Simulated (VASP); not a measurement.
Method: r2SCAN meta-GGA, VASP's PBE PAW potentials (set 64) (plane waves; VASP).

VASP ran on this input.

### INCAR
```
LMIXTAU = T
NSW = 60
SIGMA = 0.1   ! width (eV)
LWAVE = F
SYSTEM = SiNi
LREAL = F
LMAXMIX = 4   ! l cut-off of mixed one-centre charges
LCHARG = F
ISIF = 3   ! ions, shape and volume
ENCUT = 400   ! plane-wave cut-off (eV)
EDIFFG = -0.02
LASPH = T
EDIFF = 1E-6
METAGGA = R2SCAN
IBRION = 2
NELM = 100   ! most electronic steps
ISMEAR = 1   ! Methfessel-Paxton
PREC = Accurate
ALGO = Normal   ! blocked Davidson
```

### POSCAR
```
SiNi
1.0
  5.1650784625   0.0000000000   0.0000000000
  0.0000000000   3.2976628554   0.0000000000
  0.0000000000   0.0000000000   5.5424309078
Si Ni
4 4
direct
  0.8198915741   0.7500000000   0.5835586945
  0.1801084259   0.2500000000   0.4164413055
  0.6801084259   0.2500000000   0.0835586945
  0.3198915741   0.7500000000   0.9164413055
  0.5087190973   0.2500000000   0.6865901430
  0.4912809027   0.7500000000   0.3134098570
  0.9912809027   0.7500000000   0.1865901430
  0.0087190973   0.2500000000   0.8134098570
```

**KPOINTS**
```
Automatic mesh
0
Gamma
6 8 5
0 0 0
```

POTCAR, in this order: Si Ni (PBE.64 set). Program: vasp_std.

The run wrote:

File OSZICAR:
```
       N       E                     dE             d eps       ncg     rms          rms(c)
DAV:   1     0.293669491180E+03    0.29367E+03   -0.21719E+04  3960   0.171E+03
DAV:   2    -0.712698964006E+02   -0.36494E+03   -0.35756E+03  3960   0.378E+02
DAV:   3    -0.989679923786E+02   -0.27698E+02   -0.27161E+02  4477   0.129E+02
DAV:   4    -0.999956745146E+02   -0.10277E+01   -0.10200E+01  4871   0.223E+01
DAV:   5    -0.100031317791E+03   -0.35643E-01   -0.35616E-01  4972   0.398E+00    0.282E+01
DAV:   6    -0.101776719406E+03   -0.17454E+01   -0.20348E+02  4717   0.197E+02    0.346E+01
DAV:   7    -0.862977112678E+02    0.15479E+02   -0.51758E+01  4710   0.114E+02    0.815E+00
DAV:   8    -0.867753068611E+02   -0.47760E+00   -0.96272E+00  5882   0.263E+01    0.529E+00
DAV:   9    -0.865889343739E+02    0.18637E+00   -0.10536E+00  5448   0.136E+01    0.101E+00
DAV:  10    -0.866388299391E+02   -0.49896E-01   -0.15881E-01  4610   0.309E+00    0.444E-01
DAV:  11    -0.866399103136E+02   -0.10804E-02   -0.53663E-02  4536   0.241E+00    0.360E-01
DAV:  12    -0.866477727939E+02   -0.78625E-02   -0.15612E-02  4478   0.148E+00    0.117E-01
DAV:  13    -0.866475282735E+02    0.24452E-03   -0.11750E-03  4711   0.417E-01    0.452E-02
DAV:  14    -0.866478329552E+02   -0.30468E-03   -0.60147E-04  4278   0.259E-01    0.338E-02
DAV:  15    -0.866478811624E+02   -0.48207E-04   -0.13067E-04  5044   0.160E-01    0.130E-02
DAV:  16    -0.866478816222E+02   -0.45980E-06   -0.15783E-05  4719   0.441E-02    0.674E-03
DAV:  17    -0.866478861543E+02   -0.45321E-05   -0.70666E-06  4158   0.342E-02    0.333E-03
DAV:  18    -0.866478871643E+02   -0.10100E-05   -0.74534E-07  2145   0.112E-02    0.966E-04
DAV:  19    -0.866478873566E+02   -0.19232E-06   -0.15077E-07  2118   0.307E-03
   1 F= -.86647887E+02 E0= -.86647184E+02  d E =-.866479E+02
       N       E                     dE             d eps       ncg     rms          rms(c)
DAV:   1    -0.867578970883E+02   -0.11001E+00   -0.23826E+00  4286   0.165E+01    0.292E+00
DAV:   2    -0.868163081138E+02   -0.58411E-01   -0.21979E+00  4712   0.213E+01    0.318E+00
DAV:   3    -0.866577277562E+02    0.15858E+00   -0.81516E-01  4646   0.132E+01    0.545E-01
DAV:   4    -0.866562666795E+02    0.14611E-02   -0.33252E-02  4378   0.117E+00    0.264E-01
DAV:   5    -0.866553713736E+02    0.89531E-03   -0.38682E-03  5406   0.797E-01    0.832E-02
DAV:   6    -0.866553351555E+02    0.36218E-04   -0.56291E-04  5565   0.183E-01    0.263E-02
DAV:   7    -0.866553980298E+02   -0.62874E-04   -0.17306E-04  4181   0.105E-01    0.168E-02
DAV:   8    -0.866554066736E+02   -0.86438E-05   -0.59172E-05  4863   0.863E-02    0.119E-02
DAV:   9    -0.866554137802E+02   -0.71066E-05   -0.19708E-05  4545   0.560E-02    0.278E-03
DAV:  10    -0.866554149754E+02   -0.11951E-05   -0.13768E-06  2143   0.111E-02    0.113E-03
DAV:  11    -0.866554153935E+02   -0.41811E-06   -0.29841E-07  2039   0.623E-03
   2 F= -.86655415E+02 E0= -.86654936E+02  d E =-.752804E-02
       N       E                     dE             d eps       ncg     rms          rms(c)
DAV:   1    -0.866555752105E+02   -0.16024E-03   -0.33534E-03  4304   0.613E-01    0.110E-01
DAV:   2    -0.866556630255E+02   -0.87815E-04   -0.31375E-03  4656   0.803E-01    0.120E-01
DAV:   3    -0.866554345633E+02    0.22846E-03   -0.11527E-03  4585   0.504E-01    0.194E-02
DAV:   4    -0.866554345666E+02   -0.33142E-08   -0.55405E-05  4504   0.451E-02    0.118E-02
DAV:   5    -0.866554327358E+02    0.18308E-05   -0.57462E-06  4277   0.319E-02    0.455E-03
DAV:   6    -0.866554325758E+02    0.16001E-06   -0.75406E-07  2053   0.846E-03
   3 F= -.86655433E+02 E0= -.86654941E+02  d E =-.754522E-02
       N       E                     dE             d eps       ncg     rms          rms(c)
DAV:   1    -0.866786554807E+02   -0.23223E-01   -0.13352E+00  4218   0.842E+00    0.127E+00
DAV:   2    -0.866827757705E+02   -0.41203E-02   -0.32095E-01  5095   0.809E+00    0.122E+00
DAV:   3    -0.866603810095E+02    0.22395E-01   -0.12532E-01  4756   0.526E+00    0.356E-01
DAV:   4    -0.866589741508E+02    0.14069E-02   -0.74888E-03  5148   0.764E-01    0.108E-01
DAV:   5    -0.866589846825E+02   -0.10532E-04   -0.11042E-03  4865   0.411E-01    0.408E-02
DAV:   6    -0.866589719732E+02    0.12709E-04   -0.13654E-04  4125   0.893E-02    0.129E-02
DAV:   7    -0.866589868217E+02   -0.14848E-04   -0.67808E-05  4064   0.565E-02    0.654E-03
DAV:   8    -0.866589903693E+02   -0.35477E-05   -0.14381E-05  4286   0.321E-02    0.424E-03
DAV:   9    -0.866589892850E+02    0.10844E-05   -0.14409E-06  2357   0.136E-02    0.102E-03
DAV:  10    -0.866589890980E+02    0.18698E-06   -0.47104E-07  2054   0.655E-03
   4 F= -.86658989E+02 E0= -.86658920E+02  d E =-.355652E-02
       N       E                     dE             d eps       ncg     rms          rms(c)
DAV:   1    -0.866591290820E+02   -0.13980E-03   -0.79981E-03  4227   0.660E-01    0.978E-02
DAV:   2    -0.866591503516E+02   -0.21270E-04   -0.19146E-03  5082   0.628E-01    0.940E-02
DAV:   3    -0.866590176384E+02    0.13271E-03   -0.74862E-04  4765   0.405E-01    0.279E-02
DAV:   4    -0.866590077439E+02    0.98945E-05   -0.43884E-05  5191   0.607E-02    0.788E-03
DAV:   5    -0.866590079122E+02   -0.16823E-06   -0.63563E-06  4226   0.312E-02
   5 F= -.86659008E+02 E0= -.86658909E+02  d E =-.357534E-02
       N       E                     dE             d eps       ncg     rms          rms(c)
DAV:   1    -0.866602071717E+02   -0.11994E-02   -0.36721E-02  4189   0.121E+00    0.201E-01
DAV:   2    -0.866596558724E+02    0.55130E-03   -0.11994E-03  5732   0.410E-01    0.116E-01
DAV:   3    -0.866594766024E+02    0.17927E-03   -0.67406E-04  5971   0.343E-01    0.564E-02
DAV:   4    -0.866594541742E+02    0.22428E-04   -0.27173E-04  5198   0.218E-01    0.113E-02
DAV:   5    -0.866594577135E+02   -0.35392E-05   -0.25180E-05  4223   0.532E-02    0.765E-03
DAV:   6    -0.866594574429E+02    0.27058E-06   -0.44716E-06  3893   0.134E-02
   6 F= -.86659457E+02 E0= -.86659484E+02  d E =-.449531E-03
```

OUTCAR:
```
------------------------ aborting loop because EDIFF is reached ----------------------------------------
  FORCE on cell =-STRESS in cart. coord.  units (eV):
  Direction    XX          YY          ZZ          XY          YZ          ZX
  --------------------------------------------------------------------------------------
  Total       -0.0111912      0.0277382      0.0681213     -0.0000000      0.0000000      0.0000000
  in kB       -0.1887442      0.4678163      1.1488943     -0.0000000      0.0000000      0.0000000
  external PRESSURE =       0.4759888 kB  Pullay stress =       0.0000000 kB
  volume of cell :       95.00
      direct lattice vectors                 reciprocal lattice vectors
     5.130424573  0.000000000  0.000000000     0.194915642  0.000000000  0.000000000
    -0.000000000  3.325483074  0.000000000     0.000000000  0.300708191  0.000000000
     0.000000000  0.000000000  5.568077779     0.000000000  0.000000000  0.179595192
 POSITION                                       TOTAL-FORCE (eV/Angst)
 -----------------------------------------------------------------------------------
      4.21153      2.49411      3.24383        -0.011021     -0.000000      0.010560
      0.91889      0.83137      2.32424         0.011021     -0.000000     -0.010560
      3.48411      0.83137      0.45979         0.011021     -0.000000      0.010560
      1.64632      2.49411      5.10828        -0.011021     -0.000000     -0.010560
      2.60495      0.83137      3.83472         0.004865      0.000000      0.005878
      2.52548      2.49411      1.73336        -0.004865     -0.000000     -0.005878
      5.09069      2.49411      1.05068        -0.004865     -0.000000      0.005878
      0.03973      0.83137      4.51740         0.004865      0.000000     -0.005878
 -----------------------------------------------------------------------------------
    total drift:                                0.000000      0.000000      0.000000
  FREE ENERGIE OF THE ION-ELECTRON SYSTEM (eV)
  ---------------------------------------------------
  free  energy   TOTEN  =       -86.6594574429 eV

  energy  without entropy=      -86.6595364427  energy(sigma->0) =      -86.65948378

 reached required accuracy - stopping structural energy minimisation
```
(Selected blocks of OUTCAR.)

**CONTCAR**
```
SiNi
   1.00000000000000
     5.1304245730074118    0.0000000000000000    0.0000000000000000
    -0.0000000000000000    3.3254830738321131    0.0000000000000000
     0.0000000000000000    0.0000000000000000    5.5680777794933025
  Si              Ni
     4     4
Direct
     0.8208931381856875    0.7500000000000000    0.5825768106841339
     0.1791068618143125    0.2500000000000000    0.4174231893158660
     0.6791068618143125    0.2500000000000000    0.0825768106841339
     0.3208931381856875    0.7500000000000000    0.9174231893158661
     0.5077446265391240    0.2500000000000000    0.6886974845587297
     0.4922553734608761    0.7500000000000000    0.3113025154412702
     0.9922553734608760    0.7500000000000000    0.1886974845587298
     0.0077446265391240    0.2500000000000000    0.8113025154412703
```

The structure comes from a computed database's SiNi entry (Pnma). The run starts from that structure with its cell lengths and positions slightly changed, and relaxes it. Symmetry was kept, so distortions that lower it aren't found. The start is not relaxed at this level: its largest force is 0.14 eV/Å. The run is not spin-polarised, so no magnetic state was tried.
